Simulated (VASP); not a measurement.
OSZICAR of a VASP run on Mg2Sn (space group Fm-3m):

**OSZICAR**
```
       N       E                     dE             d eps       ncg     rms          rms(c)
DAV:   1     0.795236464573E+02    0.79524E+02   -0.74812E+03   525   0.123E+03
DAV:   2    -0.304814739938E+01   -0.82572E+02   -0.80964E+02   520   0.280E+02
DAV:   3    -0.914880172001E+01   -0.61007E+01   -0.59720E+01   675   0.788E+01
DAV:   4    -0.930261220239E+01   -0.15381E+00   -0.15379E+00   570   0.140E+01
DAV:   5    -0.930868819728E+01   -0.60760E-02   -0.60758E-02   736   0.261E+00    0.351E+00
DAV:   6    -0.901209535645E+01    0.29659E+00   -0.31710E-01   635   0.245E+00    0.191E+00
DAV:   7    -0.892710037962E+01    0.84995E-01   -0.24535E-01   640   0.323E+00    0.444E-01
DAV:   8    -0.892591905118E+01    0.11813E-02   -0.15564E-02   630   0.161E+00    0.174E-01
DAV:   9    -0.892578608803E+01    0.13296E-03   -0.14378E-03   635   0.474E-01    0.420E-02
DAV:  10    -0.892573131932E+01    0.54769E-04   -0.15251E-04   606   0.785E-02    0.143E-02
DAV:  11    -0.892573121949E+01    0.99826E-07   -0.24480E-05   660   0.437E-02    0.679E-03
DAV:  12    -0.892573101700E+01    0.20249E-06   -0.61809E-07   389   0.105E-02
   1 F= -.89257310E+01 E0= -.89257426E+01  d E =-.892573E+01
       N       E                     dE             d eps       ncg     rms          rms(c)
DAV:   1    -0.893082588503E+01   -0.50947E-02   -0.10179E-01   645   0.548E+00    0.361E-01
DAV:   2    -0.892676455387E+01    0.40613E-02   -0.78159E-03   640   0.150E+00    0.158E-01
DAV:   3    -0.892596982004E+01    0.79473E-03   -0.20673E-03   650   0.742E-01    0.311E-02
DAV:   4    -0.892591411260E+01    0.55707E-04   -0.84607E-05   569   0.898E-02    0.948E-03
DAV:   5    -0.892590734448E+01    0.67681E-05   -0.51095E-06   770   0.196E-02    0.337E-03
DAV:   6    -0.892590542330E+01    0.19212E-05   -0.19059E-06   310   0.233E-02    0.111E-03
DAV:   7    -0.892590537425E+01    0.49050E-07   -0.19737E-07   305   0.446E-03
   2 F= -.89259054E+01 E0= -.89259559E+01  d E =-.174357E-03
```

**Question.** Which electronic solver shows in the log?

**Answer.** It is blocked Davidson (ALGO = Normal, or the opening steps of other solvers). The INCAR had ALGO = Normal.

**Question.** Can the final energy be trusted as converged?

**Answer.** The run converged. It stopped with EDIFF = 1E-6, NELM = 100, NSW = 60 and EDIFFG = -0.02 after 2 ionic steps (LDA (Ceperley-Alder, Perdew-Zunger), plane waves, VASP's LDA PAW potentials (set 64)).

The structure comes from a computed database's Mg2Sn entry (Fm-3m); how it stands against other phases isn't given here. This run relaxes it. Symmetry was kept, so distortions that lower it aren't found. The start is the result of an earlier pass.
